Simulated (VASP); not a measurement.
# K8Mg3Zn5F24 (P1) in VASP: single point with PBEsol

Aim: the single point of K8Mg3Zn5F24 with PBEsol.

Everything below comes from runs of VASP 6.6.1. Logs are shortened: lines on timing, memory, paths and dates and some standing lists are left out, and cuts for length are marked.

**1. The cell of the first run**

The typed cell holds 40 atoms: a = 8.062 Å, b = 8.062 Å, c = 8.062 Å, α = 90.00°, β = 90.00°, γ = 90.00°.

**2. Single point, PBEsol**

Contents of INCAR:

```
PREC = Accurate
ENCUT = 520
EDIFF = 1E-7
ISMEAR = -1
SIGMA = 0.05
LREAL = Auto
LASPH = T
NELM = 80
ALGO = Normal
ISIF = 2
LWAVE = F
LCHARG = F
GGA = PS
ISYM = 0
NBANDS = 179
```

Contents of KPOINTS:

```
Automatic mesh
0
Gamma
  1 1 1
  0.25 0.25 0.25
```

Contents of POSCAR:

```
K8Mg3Zn5F24
1.0
    8.0615211498      0.0000000000      0.0000000000
    0.0000000000      8.0615211498      0.0000000000
    0.0000000000      0.0000000000      8.0615211498
K Zn Mg F
8 5 3 24
Direct
    0.0002430000      0.0005300000      0.9989820000
    0.0000090000      0.0005000000      0.4987740000
    0.0003550000      0.4996280000      0.9988580000
    0.0001070000      0.4996510000      0.4988160000
    0.5000970000      0.0001790000      0.9990040000
    0.5002000000      0.0002420000      0.4987230000
    0.5000580000      0.4998700000      0.9990680000
    0.5001790000      0.4998660000      0.4988660000
    0.2501620000      0.2501010000      0.2489890000
    0.2503620000      0.2501000000      0.7489520000
    0.2499300000      0.7501430000      0.2489580000
    0.7501330000      0.2501270000      0.2488670000
    0.7502490000      0.2500860000      0.7488460000
    0.2501430000      0.7501620000      0.7489200000
    0.7500230000      0.7499680000      0.2487790000
    0.7501790000      0.7500340000      0.7488210000
    0.2510420000      0.2504800000      0.9988070000
    0.2499650000      0.2494610000      0.4991040000
    0.2499340000      0.7496460000      0.9961050000
    0.2501830000      0.7509310000      0.5016910000
    0.7498850000      0.2502520000      0.9987960000
    0.7507160000      0.2500260000      0.4988880000
    0.7500320000      0.7497300000      0.9986620000
    0.7500840000      0.7500670000      0.4989340000
    0.9999990000      0.2492110000      0.2482310000
    0.0003830000      0.2499630000      0.7494320000
    0.9972740000      0.7505880000      0.2488060000
    0.0000900000      0.7502630000      0.7487960000
    0.5004270000      0.2507130000      0.2495790000
    0.5003370000      0.2503070000      0.7484180000
    0.5027850000      0.7493160000      0.2487510000
    0.5002450000      0.7498560000      0.7489510000
    0.2507240000      0.9996460000      0.2483310000
    0.2504230000      0.9971540000      0.7493980000
    0.2493220000      0.5005810000      0.2495880000
    0.2502860000      0.5030650000      0.7485950000
    0.7493590000      0.9970360000      0.2486090000
    0.7499620000      0.9969920000      0.7487470000
    0.7509520000      0.5029680000      0.2491520000
    0.7505620000      0.5031650000      0.7487860000
```

Potentials or basis: VASP PAW PBE potentials, release 64 (K_sv, Zn, Mg, F).

The run is started by

```console
$ cat potpaw_PBE.64/K_sv/POTCAR potpaw_PBE.64/Zn/POTCAR potpaw_PBE.64/Mg/POTCAR potpaw_PBE.64/F/POTCAR > POTCAR
$ mpirun -np 1 vasp_std > vasp.out
```

OUTCAR:

```text
PREC = Accurate
   ENCUT = 520
   EDIFF = 1E-7
   ISMEAR = -1
   LREAL = Auto
   LASPH = T
   NELM = 80
   ISIF = 2
   GGA = PS
   ISYM = 0

 ion  position               nearest neighbor table
   1  0.000  0.001  0.999-  25 2.84  26 2.84  27 2.85  34 2.85  33 2.85  21 2.85  28 2.85  37 2.85
                            38 2.85  19 2.85  17 2.85  23 2.86  14 3.49  15 3.49  16 3.49
   2  0.000  0.001  0.499-  22 2.84  18 2.84  25 2.85  20 2.85  27 2.85  38 2.85  26 2.85  28 2.85
                            24 2.85  37 2.85  34 2.86  33 2.86  16 3.49  15 3.49  14 3.49
   3  0.000  0.500  0.999-  26 2.84  19 2.85  35 2.85  39 2.85  25 2.85  17 2.85  21 2.85  40 2.85
                            36 2.85  23 2.85  28 2.85  27 2.86  14 3.49  15 3.49  16 3.49
   4  0.000  0.500  0.499-  35 2.84  39 2.84  22 2.84  40 2.85  36 2.85  18 2.85  26 2.85  24 2.85
                            28 2.85  27 2.86  25 2.86  20 2.86  16 3.49  15 3.49  14 3.49
   5  0.500  0.000  0.999-  33 2.84  37 2.84  34 2.85  17 2.85  21 2.85  38 2.85  32 2.85  23 2.85
                            31 2.85  19 2.85  30 2.85  29 2.86  15 3.49  14 3.49  16 3.49
   6  0.500  0.000  0.499-  37 2.85  20 2.85  18 2.85  29 2.85  30 2.85  38 2.85  33 2.85  24 2.85
                            22 2.85  34 2.85  32 2.85  31 2.86  15 3.49  16 3.49  14 3.49
   7  0.500  0.500  0.999-  17 2.84  31 2.85  21 2.85  29 2.85  23 2.85  19 2.85  32 2.85  30 2.85
                            36 2.85  40 2.85  39 2.86  35 2.86  15 3.49  14 3.49  16 3.49
   8  0.500  0.500  0.499-  29 2.84  30 2.85  31 2.85  36 2.85  32 2.85  24 2.85  35 2.85  40 2.85
                            22 2.85  39 2.85  18 2.85  20 2.86  15 3.49  16 3.49  14 3.49
   9  0.250  0.250  0.249-  18 2.02  25 2.02  17 2.02  29 2.02  33 2.02  35 2.02
  10  0.250  0.250  0.749-  18 2.01  17 2.01  30 2.02  26 2.02  34 2.04  36 2.04
  11  0.250  0.750  0.249-  33 2.01  35 2.01  27 2.04  20 2.04  19 2.04  31 2.04
  12  0.750  0.250  0.249-  29 2.01  25 2.01  22 2.02  21 2.02  39 2.04  37 2.04
  13  0.750  0.250  0.749-  30 2.01  21 2.01  22 2.02  26 2.02  40 2.04  38 2.04
  14  0.250  0.750  0.749-  34 1.99  36 1.99  19 1.99  20 1.99  28 2.02  32 2.02   5 3.49   3 3.49
                             1 3.49   6 3.49   7 3.49   8 3.49   2 3.49   4 3.49
  15  0.750  0.750  0.249-  39 1.99  37 1.99  31 1.99  27 1.99  23 2.02  24 2.02   7 3.49   5 3.49
                             8 3.49   6 3.49   4 3.49   2 3.49   1 3.49   3 3.49
  16  0.750  0.750  0.749-  40 1.99  38 1.99  23 2.01  24 2.01  28 2.01  32 2.01   8 3.49   6 3.49
                             4 3.49   2 3.49   5 3.49   7 3.49   3 3.49   1 3.49
  17  0.251  0.250  0.999-  10 2.01   9 2.02   7 2.84   5 2.85   3 2.85   1 2.85
  18  0.250  0.249  0.499-  10 2.01   9 2.02   2 2.84   6 2.85   4 2.85   8 2.85
  19  0.250  0.750  0.996-  14 1.99  11 2.04   3 2.85   7 2.85   1 2.85   5 2.85
  20  0.250  0.751  0.502-  14 1.99  11 2.04   6 2.85   2 2.85   8 2.86   4 2.86
  21  0.750  0.250  0.999-  13 2.01  12 2.02   7 2.85   3 2.85   5 2.85   1 2.85
  22  0.751  0.250  0.499-  13 2.02  12 2.02   2 2.84   4 2.84   6 2.85   8 2.85
[... 16 lines left out ...]
  39  0.751  0.503  0.249-  15 1.99  12 2.04   4 2.84   3 2.85   8 2.85   7 2.86
  40  0.751  0.503  0.749-  16 1.99  13 2.04   4 2.85   3 2.85   8 2.85   7 2.85

IMPORTANT INFORMATION: All symmetrisations will be switched off!
NOSYMM: (Re-)initialisation of all symmetry stuff for point group C_1.

----------------------------------------------------------------------------------------

                                     Primitive cell

  volume of cell :     523.9031

  direct lattice vectors                    reciprocal lattice vectors
     8.061521150  0.000000000  0.000000000     0.124046068  0.000000000  0.000000000
     0.000000000  8.061521150  0.000000000     0.000000000  0.124046068  0.000000000
     0.000000000  0.000000000  8.061521150     0.000000000  0.000000000  0.124046068

  length of vectors
     8.061521150  8.061521150  8.061521150     0.124046068  0.124046068  0.124046068

  position of ions in fractional coordinates (direct lattice)
     0.000243000  0.000530000  0.998982000
     0.000009000  0.000500000  0.498774000
     0.000355000  0.499628000  0.998858000
     0.000107000  0.499651000  0.498816000
     0.500097000  0.000179000  0.999004000
     0.500200000  0.000242000  0.498723000
[... 32 lines left out ...]
     0.750952000  0.502968000  0.249152000
     0.750562000  0.503165000  0.748786000

  ion indices of the primitive-cell ions
   primitive index   ion index
                 1           1
                 2           2
                 3           3
                 4           4
                 5           5
                 6           6
[... 32 lines left out ...]
                39          39
                40          40

----------------------------------------------------------------------------------------

 KPOINTS: Automatic mesh

Automatic generation of k-mesh.
 Grid dimensions read from file:
 generate k-points for:    1    1    1

 Generating k-lattice:

  Cartesian coordinates                     Fractional coordinates (reciprocal lattice)
     0.124046068  0.000000000  0.000000000     1.000000000  0.000000000  0.000000000
     0.000000000  0.124046068  0.000000000     0.000000000  1.000000000  0.000000000
     0.000000000  0.000000000  0.124046068     0.000000000  0.000000000  1.000000000

  Length of vectors
     0.124046068  0.124046068  0.124046068

  Shift w.r.t. Gamma in fractional coordinates (k-lattice)
     0.250000000  0.250000000  0.250000000

 Subroutine IBZKPT returns following result:
 ===========================================

 Found      4 irreducible k-points:

 Following reciprocal coordinates:
            Coordinates               Weight
  0.250000  0.250000  0.250000      2.000000
 -0.250000  0.250000  0.250000      2.000000
 -0.250000 -0.250000  0.250000      2.000000
  0.250000 -0.250000  0.250000      2.000000
   k-points           NKPTS =      4   k-points in BZ     NKDIM =      4   number of bands    NBANDS=    179
   number of dos      NEDOS =    301   number of ions     NIONS =     40
   total plane-waves  NPLWV = 216000
   dimension x,y,z NGX =    60 NGY =   60 NGZ =   60
   dimension x,y,z NGXF=   120 NGYF=  120 NGZF=  120
   ions per type =               8   5   3  24
   NGX,Y,Z   is equivalent  to a cutoff of  12.37, 12.37, 12.37 a.u.
   NGXF,Y,Z  is equivalent  to a cutoff of  24.75, 24.75, 24.75 a.u.
 SYSTEM =  unknown system
   PREC   = accura    normal or accurate (medium, high low for compatibility)
   ISTART =      0    job   : 0-new  1-cont  2-samecut
   ICHARG =      2    charge: 1-file 2-atom 10-const
   ISPIN  =      1    spin polarized calculation?
   LNONCOLLINEAR =      F non collinear calculations
   LSORBIT =      F    spin-orbit coupling
   LASPH  =      T    aspherical Exc in radial PAW
   ENCUT  =  520.0 eV  38.22 Ry    6.18 a.u.  14.99 14.99 14.99*2*pi/ulx,y,z
   NELM   =     80;   NELMIN=  2; NELMDL= -5     # of ELM steps
   EDIFF  = 0.1E-06   stopping-criterion for ELM
   LREAL  =      T    real-space projection
   EDIFFG = 0.1E-05   stopping-criterion for IOM
   NSW    =      0    number of steps for IOM
   IBRION =     -1    ionic relax: 0-MD 1-quasi-New 2-CG
   NFREE  =      0    steps in history (QN), initial steepest desc. (CG)
   ISIF   =      2    stress and relaxation
   ISYM   =      0    0-nonsym 1-usesym 2-fastsym
   POTIM  = 0.5000    time-step for ionic-motion
   TEBEG  =    0.0;   TEEND  =   0.0 temperature during run
   PSTRESS=    0.0 pullay stress
   NELECT =     306.0000    total number of electrons
   NUPDOWN=      -1.0000    fix difference up-down
   EMIN   =  10.00;   EMAX   =-10.00  energy-range for DOS
   EFERMI =   0.00;   METHOD = LEGACY
   ISMEAR =    -1;   SIGMA  =   0.05  broadening in eV -4-tet -1-fermi 0-gaus
   EFERMI_NEDOS =   21; number of points for ismear=-14 and -15
   IALGO  =     38    algorithm
   IMIX   =      4    mixing-type and parameters
     AMIX     =   0.40;   BMIX     =  1.00
     AMIX_MAG =   1.60;   BMIX_MAG =  1.00
  volume/ion in A,a.u.               =      13.10        88.39
  Fermi-wavevector in a.u.,A,eV,Ry     =   1.368459  2.586012 25.479341  1.872679
  Thomas-Fermi vector in A             =   2.494421
   LORBIT       =      0    0 simple, 1 ext, 2 COOP (PROOUT), +10 PAW based schemes
   GGA     = PS    functional components
   LHFCALC =     F    Hartree Fock is set to
   AEXX    =    0.0000 exact exchange contribution
   IVDW    =     0    specifies the selected vdW correction
   LEPSILON=     F    determine dielectric tensor
   LRPA    =     F    only Hartree local field effects (RPA)
 non-spin polarized calculation
  energy-cutoff  :      520.00
  volume of cell :      523.90
 maximum number of plane-waves:     14114
   NGX = 29   NGY = 29   NGZ = 29

 number of electron     305.9999890 magnetization

 Free energy of the ion-electron system (eV)
  ---------------------------------------------------
  ext. energy  EPLUGINS =         0.00000000
  ---------------------------------------------------
  free energy    TOTEN  =      -182.44096317 eV

  energy without entropy =     -182.44096317  energy(sigma->0) =     -182.44096317

 E-fermi :   0.2983     XC(G=0): -10.0508

 val. band max:       -1.0139997285   @ k =   0.2500   0.2500   0.2500
 cond. band min:       4.2768742372   @ k =   0.2500  -0.2500   0.2500
 fundamental gap:      5.2908739657
 Fermi energy:         0.2982907812

 k-point     1 :       0.2500    0.2500    0.2500
  band No.  band energies     occupation
      1     -27.5721      2.00000
      2     -27.5563      2.00000
      3     -27.5559      2.00000
      4     -27.5548      2.00000
      5     -27.5434      2.00000
      6     -27.5430      2.00000
[... 157 lines left out ...]
    164       8.3018      0.00000
    165       8.3264      0.00000

 k-point     2 :      -0.2500    0.2500    0.2500
  band No.  band energies     occupation
      1     -27.5721      2.00000
      2     -27.5563      2.00000
      3     -27.5559      2.00000
      4     -27.5548      2.00000
      5     -27.5434      2.00000
      6     -27.5430      2.00000
[... 157 lines left out ...]
    164       8.3024      0.00000
    165       8.3268      0.00000

 k-point     3 :      -0.2500   -0.2500    0.2500
  band No.  band energies     occupation
      1     -27.5721      2.00000
      2     -27.5563      2.00000
      3     -27.5559      2.00000
      4     -27.5548      2.00000
      5     -27.5434      2.00000
      6     -27.5430      2.00000
[... 157 lines left out ...]
    164       8.3018      0.00000
    165       8.3268      0.00000

 k-point     4 :       0.2500   -0.2500    0.2500
  band No.  band energies     occupation
      1     -27.5721      2.00000
      2     -27.5563      2.00000
      3     -27.5559      2.00000
      4     -27.5548      2.00000
      5     -27.5434      2.00000
      6     -27.5430      2.00000
[... 157 lines left out ...]
    164       8.3017      0.00000
    165       8.3267      0.00000
 [bands above 165 left out]

------------------------ aborting loop because EDIFF is reached ----------------------------------------

  FORCE on cell =-STRESS in cart. coord.  units (eV):
  Direction    XX          YY          ZZ          XY          YZ          ZX
  --------------------------------------------------------------------------------------
  -------------------------------------------------------------------------------------
  Total        0.2930631      0.2544190      0.2566205      0.0051592      0.0056529      0.0076267
  in kB        0.8962325      0.7780528      0.7847855      0.0157777      0.0172874      0.0233235
  external PRESSURE =       0.8196903 kB  Pullay stress =       0.0000000 kB

 VOLUME and BASIS-vectors are now :
 -----------------------------------------------------------------------------
  energy-cutoff  :      520.00
  volume of cell :      523.90
      direct lattice vectors                 reciprocal lattice vectors
     8.061521150  0.000000000  0.000000000     0.124046068  0.000000000  0.000000000
     0.000000000  8.061521150  0.000000000     0.000000000  0.124046068  0.000000000
     0.000000000  0.000000000  8.061521150     0.000000000  0.000000000  0.124046068

 POSITION                                       TOTAL-FORCE (eV/Angst)
 -----------------------------------------------------------------------------------
      0.00196      0.00427      8.05331         0.002005     -0.003759     -0.006821
      0.00007      0.00403      4.02088         0.004581     -0.003745     -0.005875
      0.00286      4.02776      8.05231         0.001372      0.004435     -0.005459
      0.00086      4.02795      4.02122         0.004015      0.004327     -0.005390
      4.03154      0.00144      8.05349         0.000037      0.000631     -0.009113
      4.03237      0.00195      4.02047        -0.001733     -0.000257     -0.005628
[... 32 lines left out ...]
      6.05382      4.05469      2.00854        -0.004887      0.075414     -0.001887
      6.05067      4.05628      6.03635        -0.003318      0.064066      0.000555
 -----------------------------------------------------------------------------------
    total drift:                                0.009733      0.000738     -0.058947

  FREE ENERGIE OF THE ION-ELECTRON SYSTEM (eV)
  ---------------------------------------------------
  free  energy   TOTEN  =      -182.4409631671 eV

  energy  without entropy=     -182.4409631671  energy(sigma->0) =     -182.44096317
```

Wall time 13 min (1 thread of AMD EPYC 7R43 (Zen 3), shared host); peak memory 0.59 GiB.

Results:

```
Free energy            : -182.4410 eV
Pressure               : 0.1 GPa
Largest force          : 0.081 eV/Å
Band gap on the k mesh : 5.29 eV
```

Forces in eV/Å, atoms in the order of the input:
```
K    0.002 -0.004 -0.007
K    0.005 -0.004 -0.006
K    0.001  0.004 -0.005
K    0.004  0.004 -0.005
K    0.000  0.001 -0.009
K   -0.002  0.000 -0.006
K    0.000  0.001 -0.011
K   -0.001  0.002 -0.007
Zn   0.005 -0.001  0.001
Zn   0.000 -0.002  0.002
Zn   0.004 -0.002 -0.001
Zn   0.002 -0.008  0.000
Zn   0.002  0.000  0.006
Mg   0.001 -0.001 -0.005
Mg   0.005  0.002 -0.002
Mg   0.000  0.001 -0.001
F   -0.003  0.002  0.006
F   -0.005  0.003 -0.002
F    0.002  0.001 -0.070
F   -0.001 -0.005  0.079
F   -0.002 -0.002  0.003
F    0.004 -0.001  0.004
F    0.002  0.004  0.006
F   -0.001  0.002  0.001
F    0.004  0.001  0.003
F   -0.013  0.001  0.003
F   -0.081  0.001  0.004
F   -0.002  0.000  0.002
F   -0.011 -0.002 -0.001
F    0.002  0.000  0.001
F    0.078  0.002  0.003
F    0.002  0.002  0.002
F    0.001  0.014  0.001
F   -0.002 -0.072  0.002
F    0.003 -0.020  0.000
F   -0.006  0.072  0.000
F    0.003 -0.070  0.004
F    0.003 -0.067  0.006
F   -0.005  0.075 -0.002
F   -0.003  0.064  0.001
```

Caveat: the k points lie up to 0.78 Å⁻¹ apart; the PAW data sets were made with another functional, which shifts forces and pressure a little; a shifted mesh leaves out Γ, where band edges can lie. A k mesh can miss the band edges.
